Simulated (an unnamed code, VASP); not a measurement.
# Cross-check of Zr2CO2 (Zr2CO2 MXene, 4 layers) between VASP and the unnamed code, part 3 of 3

Wanted: the spread between two codes on one cell, functional and k mesh. The cell is taken from a series of runs on this material, whose earlier steps may have relaxed, scaled, displaced or heated it; both programs get it as it stands.

VASP 6.6.1 and the unnamed code.

So far: Set-up; the unnamed code: single point, PBE with D3(BJ), pair 1; VASP: single point, PBE with D3(BJ), pair 1; Differences.

**5. VASP: single point, PBE with D3(BJ), pair 2**

Level of this step: PBE with D3(BJ); plane waves and PAW (C, Zr_sv, O) (VASP).

With cell and atoms fixed, the geometry can't cause a difference; cores, projectors, grids and the points listed under the comparison can. This pair takes another cell of the material, with 60 atoms against 20 for the pair before.

INCAR

```
SYSTEM = Zr2CO2
PREC = Accurate
ENCUT = 520
EDIFF = 1E-06
NELM = 120
ISMEAR = -1
SIGMA = 0.05
LREAL = Auto
ALGO = Normal
GGA = PE
IVDW = 12
NBANDS = 288
LASPH = .TRUE.
LORBIT = 11
LWAVE = .FALSE.
LCHARG = .FALSE.
ISIF = 2
GGA_COMPAT = .FALSE.
EFERMI = MIDGAP
KPAR = 4
```

POSCAR

```
Zr2CO2
1.0
    6.7524000000      0.0000000000      0.0000000000
   -3.3762000000      5.8477500000      0.0000000000
    0.0000000000      0.0000000000     40.7800000000
C Zr O
12 24 24
Direct
    0.9587400000      0.9170200000      0.2795700000
    0.9587900000      0.4171300000      0.2795800000
    0.4587000000      0.9170200000      0.2795700000
    0.4587600000      0.4171000000      0.2795600000
    0.4587300000      0.9168800000      0.4266000000
    0.4586100000      0.4169200000      0.4265700000
    0.9586700000      0.9169700000      0.4265800000
    0.9587400000      0.4168400000      0.4265700000
    0.9587100000      0.9170600000      0.5735300000
    0.9586500000      0.4171400000      0.5735200000
    0.4587000000      0.9171600000      0.5735400000
    0.4587900000      0.4170900000      0.5735200000
    0.1254800000      0.2504700000      0.3134600000
    0.2922000000      0.0837100000      0.2457200000
    0.1254600000      0.7503600000      0.3134200000
    0.2921400000      0.5838500000      0.2457300000
    0.6255300000      0.2505000000      0.3134600000
    0.7921100000      0.0837700000      0.2457200000
    0.6255000000      0.7504100000      0.3134200000
    0.7921700000      0.5837800000      0.2457100000
    0.6253300000      0.2501700000      0.4604500000
    0.7920200000      0.0835700000      0.3927000000
    0.6253600000      0.7503400000      0.4604500000
    0.7919900000      0.5836400000      0.3926600000
    0.1253500000      0.2502800000      0.4604500000
    0.2919400000      0.0836100000      0.3926400000
    0.1253600000      0.7502900000      0.4604400000
    0.2920100000      0.5835300000      0.3927100000
    0.1254500000      0.2503800000      0.6074100000
    0.2921300000      0.0837300000      0.5396600000
    0.1254600000      0.7504700000      0.6074400000
    0.2921200000      0.5838300000      0.5396700000
    0.6254300000      0.2504200000      0.6073900000
    0.7921000000      0.0837400000      0.5396500000
    0.6255100000      0.7504700000      0.6074500000
    0.7921400000      0.5838000000      0.5396800000
    0.2920500000      0.0837100000      0.3336600000
    0.1254000000      0.2504600000      0.2241400000
    0.2922100000      0.5837200000      0.3336800000
    0.1254700000      0.7504100000      0.2240600000
    0.7920900000      0.0836100000      0.3336400000
    0.6254400000      0.2503900000      0.2241000000
    0.7920500000      0.5838100000      0.3336700000
    0.6253700000      0.7504800000      0.2241000000
    0.7921300000      0.0835400000      0.4807200000
    0.6254100000      0.2502700000      0.3724700000
    0.7919800000      0.5837200000      0.4806600000
    0.6252800000      0.7501900000      0.3724300000
    0.2919200000      0.0836600000      0.4806700000
    0.1253200000      0.2503300000      0.3724400000
    0.2921100000      0.5835700000      0.4807200000
    0.1253400000      0.7501200000      0.3724700000
    0.2921100000      0.0837900000      0.6276600000
    0.1256200000      0.2505500000      0.5194500000
    0.2920300000      0.5837200000      0.6276200000
    0.1250700000      0.7502300000      0.5194200000
    0.7920800000      0.0838200000      0.6276400000
    0.6254800000      0.2508600000      0.5193900000
    0.7920700000      0.5837200000      0.6276600000
    0.6254400000      0.7500200000      0.5194400000
```

KPOINTS

```
Automatic mesh
0
Gamma
3 3 1
0 0 0
```

The projector-augmented-wave data sets are C, Zr_sv and O (PBE family, release 64).

Run with:

```bash
$ mpirun -np 8 vasp_std
```

Numbers of over 12 decimals in the logs are rounded to 6 here.

What it wrote:

```text
[banner, memory and clock lines left out]
running    8 mpi-ranks, on    1 nodes
[...]
[... a notice as in an earlier step ...]

 LDA part: xc-table for (Slater+PW92), standard interpolation
 POSCAR, INCAR and KPOINTS ok, starting setup
[...]
entering main loop
       N       E                     dE             d eps       ncg     rms          rms(c)
DAV:   1     0.562811481768E+04    0.56281E+04   -0.24769E+05  3120   0.154E+03
DAV:   2    -0.264857631118E+02   -0.56546E+04   -0.54923E+04  3504   0.461E+02
DAV:   3    -0.619805600337E+03   -0.59332E+03   -0.58652E+03  3600   0.137E+02
DAV:   4    -0.680248927453E+03   -0.60443E+02   -0.60368E+02  5088   0.381E+01
[...]
DAV:  26    -0.568359256065E+03   -0.49193E-05   -0.39236E-08  2072   0.331E-04    0.122E-04
DAV:  27    -0.568359257250E+03   -0.11844E-05    0.32976E-08  1848   0.234E-04    0.653E-05
DAV:  28    -0.568359257686E+03   -0.43566E-06    0.57416E-08  1800   0.146E-04
   1 F= -.58495476E+03 E0= -.58495464E+03  d E =-.241728E-03
```

OUTCAR, selected parts (step 5):

```text
 Edisp (eV)  -16.59550

  Total      -6.41640    -6.46605     2.34173    -0.00387    -0.01334    -0.00013
  in kB      -6.38422    -6.43363     2.32998    -0.00386    -0.01327    -0.00013
  external pressure =       -3.50 kB  Pullay stress =        0.00 kB

 POSITION                                       TOTAL-FORCE (eV/Angst)
 -----------------------------------------------------------------------------------
      3.37775      5.36250     11.40086         0.004239     -0.000373      0.000611
      5.06582      2.43927     11.40127        -0.006545      0.003005      0.006889
      0.00128      5.36250     11.40086        -0.003672      0.006493      0.003368
      1.68952      2.43910     11.40046         0.005740     -0.000969      0.009213
      0.00196      5.36169     17.39675        -0.003734      0.008729     -0.021827
      1.68911      2.43804     17.39552         0.006448      0.000625     -0.016616
      3.37745      5.36221     17.39593         0.005096      0.002283     -0.025714
      5.06646      2.43758     17.39552        -0.005231      0.005190     -0.005052
      3.37742      5.36274     23.38855        -0.001545      0.011846     -0.073716
      5.06484      2.43933     23.38815         0.011309     -0.005854     -0.073323
      0.00081      5.36332     23.38896         0.006906      0.003615     -0.093541
      1.68975      2.43904     23.38815        -0.006289     -0.001358     -0.062415
      0.00165      1.46469     12.78290         0.000490     -0.000191      0.014942
      1.69043      0.48952     10.02046        -0.011865      0.005837     -0.012416
[...]
-----------------------------------------------------------------------------------
    total drift:                               -0.001347      0.062639      0.014746

  FREE ENERGIE OF THE ION-ELECTRON SYSTEM (eV)
  ---------------------------------------------------
  free  energy   TOTEN  =      -584.9547614769 eV

  energy  without entropy=     -584.9545197492  energy(sigma->0) =     -584.95464061

[... 1 part as in an earlier step ...]
```

**6. The unnamed code: single point, PBE with D3(BJ), pair 2**

The same cell, functional, mesh and smearing now go to the unnamed code, which takes its cutoff from its data sets.

The cell is taken from a series of runs on this material, whose earlier steps may have relaxed, scaled, displaced or heated it; both programs get it as it stands.

input.yaml

```yaml
crystal:
  lattice:
    - [6.7524, 0.0, 0.0]
    - [-3.3762, 5.84775, 0.0]
    - [0.0, 0.0, 40.78]
  atoms:
    - { symbol: C, position: [0.95874, 0.91702, 0.27957] }
    - { symbol: Zr, position: [0.12548, 0.25047, 0.31346] }
    - { symbol: Zr, position: [0.2922, 0.08371, 0.24572] }
    - { symbol: O, position: [0.29205, 0.08371, 0.33366] }
    - { symbol: O, position: [0.1254, 0.25046, 0.22414] }
    - { symbol: C, position: [0.95879, 0.41713, 0.27958] }
    - { symbol: Zr, position: [0.12546, 0.75036, 0.31342] }
    - { symbol: Zr, position: [0.29214, 0.58385, 0.24573] }
    - { symbol: O, position: [0.29221, 0.58372, 0.33368] }
    - { symbol: O, position: [0.12547, 0.75041, 0.22406] }
    - { symbol: C, position: [0.4587, 0.91702, 0.27957] }
    - { symbol: Zr, position: [0.62553, 0.2505, 0.31346] }
    - { symbol: Zr, position: [0.79211, 0.08377, 0.24572] }
    - { symbol: O, position: [0.79209, 0.08361, 0.33364] }
    - { symbol: O, position: [0.62544, 0.25039, 0.2241] }
    - { symbol: C, position: [0.45876, 0.4171, 0.27956] }
    - { symbol: Zr, position: [0.6255, 0.75041, 0.31342] }
    - { symbol: Zr, position: [0.79217, 0.58378, 0.24571] }
    - { symbol: O, position: [0.79205, 0.58381, 0.33367] }
    - { symbol: O, position: [0.62537, 0.75048, 0.2241] }
    - { symbol: C, position: [0.45873, 0.91688, 0.4266] }
    - { symbol: Zr, position: [0.62533, 0.25017, 0.46045] }
    - { symbol: Zr, position: [0.79202, 0.08357, 0.3927] }
    - { symbol: O, position: [0.79213, 0.08354, 0.48072] }
    - { symbol: O, position: [0.62541, 0.25027, 0.37247] }
    - { symbol: C, position: [0.45861, 0.41692, 0.42657] }
    - { symbol: Zr, position: [0.62536, 0.75034, 0.46045] }
    - { symbol: Zr, position: [0.79199, 0.58364, 0.39266] }
    - { symbol: O, position: [0.79198, 0.58372, 0.48066] }
    - { symbol: O, position: [0.62528, 0.75019, 0.37243] }
    - { symbol: C, position: [0.95867, 0.91697, 0.42658] }
    - { symbol: Zr, position: [0.12535, 0.25028, 0.46045] }
    - { symbol: Zr, position: [0.29194, 0.08361, 0.39264] }
    - { symbol: O, position: [0.29192, 0.08366, 0.48067] }
    - { symbol: O, position: [0.12532, 0.25033, 0.37244] }
    - { symbol: C, position: [0.95874, 0.41684, 0.42657] }
    - { symbol: Zr, position: [0.12536, 0.75029, 0.46044] }
    - { symbol: Zr, position: [0.29201, 0.58353, 0.39271] }
    - { symbol: O, position: [0.29211, 0.58357, 0.48072] }
    - { symbol: O, position: [0.12534, 0.75012, 0.37247] }
    - { symbol: C, position: [0.95871, 0.91706, 0.57353] }
    - { symbol: Zr, position: [0.12545, 0.25038, 0.60741] }
    - { symbol: Zr, position: [0.29213, 0.08373, 0.53966] }
    - { symbol: O, position: [0.29211, 0.08379, 0.62766] }
    - { symbol: O, position: [0.12562, 0.25055, 0.51945] }
    - { symbol: C, position: [0.95865, 0.41714, 0.57352] }
    - { symbol: Zr, position: [0.12546, 0.75047, 0.60744] }
    - { symbol: Zr, position: [0.29212, 0.58383, 0.53967] }
    - { symbol: O, position: [0.29203, 0.58372, 0.62762] }
    - { symbol: O, position: [0.12507, 0.75023, 0.51942] }
    - { symbol: C, position: [0.4587, 0.91716, 0.57354] }
    - { symbol: Zr, position: [0.62543, 0.25042, 0.60739] }
    - { symbol: Zr, position: [0.7921, 0.08374, 0.53965] }
    - { symbol: O, position: [0.79208, 0.08382, 0.62764] }
    - { symbol: O, position: [0.62548, 0.25086, 0.51939] }
    - { symbol: C, position: [0.45879, 0.41709, 0.57352] }
    - { symbol: Zr, position: [0.62551, 0.75047, 0.60745] }
    - { symbol: Zr, position: [0.79214, 0.5838, 0.53968] }
    - { symbol: O, position: [0.79207, 0.58372, 0.62766] }
    - { symbol: O, position: [0.62544, 0.75002, 0.51944] }
kpoints:
  mp_grid: { grid: [3, 3, 1] }
hamiltonian:
  xc: pbe
  dispersion: d3bj
scf:
  occupations: { method: fermi_dirac, width: 0.05 }
output:
  forces: true
  eigenvalues: true
  write_density: true
  write_potential: true
  volumetric_format: npy
```

Run with:

```bash
$ dft run input.yaml --threads 4 --pin off --max-ram 15872MiB --backend cpu --events-out ev --progress --plain --runs-dir out
```

What it wrote:

```text
[...]
Crystal: 60 atoms, lattice volume = 1610.253 Å³
Basis set: ecut = 420 eV, 31517 PW (Γ), exchange–correlation on 96×96×576 points (8 copies of the dense FFT grid, shifted against one another)
Bands: 300, of which v1, the nominal top of the filled ones, is band 240 counted from 1 (239 counted from 0)
Symmetry: 1 space group operations
[...]
k-points: 5 of 9 (time reversal used)
[...]
SCF iter   1: F=—  HF=-117132.467103 eV  |F-HF|=—  |Δ(HF+E_count)|=         —  Δρ=4.13e-3  dr2=6.14e-1  ethr=1.77e-3  ⟨swp⟩=6.8  Hψ=6335  notcnv=0  defer=95
[...]
SCF iter  11: F=-117132.388954 eV  HF=-117132.388954 eV  |F-HF|=4.95e-10  |Δ(HF+E_count)|=   1.33e-7  Δρ=1.87e-6  dr2=4.47e-8  ethr=2.08e-11  ⟨swp⟩=23.4  Hψ=13203  notcnv=0
SCF 1 converged in 11 iterations: F = -117132.388954 eV  dr2 = 4.47e-8
[...]
k-point 2: bands = [... 236 lower, 2.6716, 2.7287, 2.7887, 2.8677, 4.4900, 4.7546, 4.9289, 5.0138, ... 56 higher]
  k-point 4: bands = [... 236 lower, 2.6715, 2.7287, 2.7887, 2.8676, 4.4898, 4.7546, 4.9289, 5.0138, ... 56 higher]
```

Run time: 3.1 min. Hardware: 4 threads of Arm Neoverse V1, shared host; peak memory 8.3 GiB.

**7. Differences**

What differs besides the data sets and the points named for the pairs above, as far as they apply: the cutoff is 420 eV in the unnamed code and 520 eV in VASP (PREC = Accurate, projectors in real space). Total energies have different zeros and are not compared.

Compared:

| quantity | unnamed code | VASP | difference |
| --- | --- | --- | --- |
| gap on the k mesh (eV) | 0.794 | 0.790 | +0.004 |

Forces on 10 of the 60 atoms, those with the largest forces and the largest differences (eV/Å; atoms numbered as in POSCAR):

| atom | unnamed code x, y, z | VASP x, y, z |
| --- | --- | --- |
| Zr29 | 0.000, 0.001, -0.603 | 0.000, 0.000, -0.605 |
| Zr31 | -0.006, -0.002, -0.608 | -0.006, -0.003, -0.610 |
| Zr35 | 0.001, -0.004, -0.612 | 0.001, -0.005, -0.614 |
| O46 | -0.003, -0.001, -0.017 | -0.003, -0.001, -0.043 |
| O53 | -0.003, -0.002, 0.673 | -0.004, -0.002, 0.699 |
| O54 | -0.012, -0.014, -0.011 | -0.011, -0.015, -0.036 |
| O55 | 0.003, 0.003, 0.686 | 0.003, 0.003, 0.711 |
| O57 | 0.004, -0.005, 0.680 | 0.004, -0.005, 0.704 |
| O58 | 0.014, -0.041, -0.002 | 0.015, -0.043, -0.028 |
| O59 | -0.001, 0.005, 0.675 | -0.001, 0.006, 0.700 |

The forces differ by 9.4 meV/Å r.m.s., which is 6.7 % of the r.m.s. force of 0.140 eV/Å (both taken over all components). A gap on the mesh is an upper bound, since the band edges may lie between its points. Where the cell holds vacuum, a pressure given here is an average over it and none of the material.

**8. Outcome**

```
r.m.s. force difference (single point, PBE with D3(BJ), pair 1) : 3.2 % of the r.m.s. force
r.m.s. force difference (single point, PBE with D3(BJ), pair 2) : 9.4 meV/Å
```

What this shows: The r.m.s. force difference is 3.2 % of the r.m.s. force (single point, PBE with D3(BJ), pair 1), beyond the 3 % picked in this series as the mark of a large difference. How closely two codes agree says nothing of how well the functional describes the real material.

[Lines on the potential files, build, host, timing and source positions are cut from VASP's logs without a mark.]

[Logs are printed without paths, hosts, clocks, repeated set-up lines and the standing remarks that a program may print on its own settings, such as how far it seeks lower states.]

[Hosts, paths, dates, database ids (printed as entryN), source tags and the programs' standing remarks are cut or masked in the printed files.]

[VASP runs that did not converge can be left out without a line of their own.]
